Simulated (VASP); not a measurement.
VASP runs on AgPt (space group P-6m2) share one base input (PBEsol GGA, plane waves, VASP's PBE PAW potentials (set 64)) and change the settings named in each case.

**POSCAR**
```
AgPt
1
    2.7830500000     0.0000000000     0.0000000000
   -1.3915250000     2.4101920000     0.0000000000
    0.0000000000     0.0000000000     4.7951100000
Ag Pt
1 1
Direct
  0.0000000000   0.0000000000   0.5000000000
  0.6666670000   0.3333330000   0.0000000000
```

INCAR:
```
EDIFF=1E-6   ! SCF stop (eV)
ENCUT=300   ! plane-wave cut-off (eV)
LMAXMIX=6   ! l cut-off of mixed one-centre charges
LASPH=.TRUE.   ! aspherical one-centre terms
GGA=PS
SYSTEM=AgPt
ALGO=Normal
ISMEAR=0   ! Gaussian
NELM=100   ! most electronic steps
LWAVE=.FALSE.
SIGMA=0.1   ! width (eV)
PREC=Accurate
LCHARG=.FALSE.
ISIF=2   ! forces and stress, cell fixed
LREAL=.FALSE.   ! projection in real space or not
```

KPOINTS:
```
kpoints
0
Gamma
  11 11 6
```

POTCAR, in this order: Ag Pt (PBE.64 set). Program: vasp_std.

| change | E(σ→0) (eV/atom) | pressure (GPa) | −TS (eV) |
|---|---|---|---|
| base run | -5.1667 | -5.23 | -0.0086 |
| GGA removed, POTCAR Ag Pt (LDA.64 set) | -5.6629 | (withheld) | -0.0086 |
| GGA_COMPAT = .FALSE., LNONCOLLINEAR = .TRUE., LSORBIT = .TRUE., MAGMOM = 0.0 0.0 0.0 0.0 0.0 0.0, program vasp_ncl | -5.3692 | -5.28 | -0.0071 |
| KPOINTS 5×5×3 Γ-centred mesh | -5.0743 | -5.19 | -0.0210 |

**Question.** Complete the blanks.

**Answer.** 
- GGA removed, POTCAR Ag Pt (LDA.64 set), pressure (GPa): -9.70

Energies of different potentials or functionals have different zeros.  Unless said otherwise, spin-orbit coupling is left out, though it shifts the bands of the heavy elements here. At 300 eV the pressure can carry a Pulay error.

Left out are runs that ran out of time, are held back, or changed the cell or the kind of run, fixed moments of cells without a moment, rows past the twelfth, gaps on odd meshes, pressures of charged cells and columns that move by less than the noise.

The structure comes from a computed database's AgPt entry (P-6m2); how it stands against other phases isn't given here. The cell was not relaxed at this level.
